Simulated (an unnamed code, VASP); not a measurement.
TaSeS: VASP beside the unnamed code

```
CELL_PARAMETERS angstrom
3.40144 0.00000 0.00000
-1.70072 2.94574 0.00000
0.00000 0.00000 32.00000
ATOMIC_POSITIONS crystal
Ta 0.00000 0.00000 0.50217
S 0.33333 0.66667 0.54894
Se 0.66667 0.33333 0.44889
```

The cell was built by a generator and needn't be a form met in nature.

Alike in both runs: functional PBE; dispersion D3(BJ); k mesh 15 × 15 × 1; occupations gaussian, width 0.1 eV; no spin polarisation.

The unnamed code relaxed the structure, and its values are those at the end. VASP's run is a single point on that final structure, the one shown.

```csv
,VASP,unnamed code
version,VASP 6.6.1,unnamed code
potentials or method,"VASP PAW PBE potentials, release 64 (Ta_pv, S, Se)","scalar-relativistic, plane waves, PAW"
plane-wave cutoff (eV),520,420
valence electrons in the cell,23,35
```

The unnamed code gave:

- gap on the k mesh at the Fermi level (eV): none
- rms of the force components (eV/Å): 0.000
- work function, face that differs most (eV): 5.03

Q: Which values does VASP return?

A: gap on the k mesh at the Fermi level (eV): none; rms of the force components (eV/Å): 0.013; work function, face that differs most (eV): 5.02.

A gap of «none» marks a metal or a gap that the smearing closes. The functional is the same, so the differences come from potentials, cutoffs and numerics. The two sets of potentials don't hold the same shells in valence.

The runs have no spin-orbit coupling, so splittings on Ta are missing.
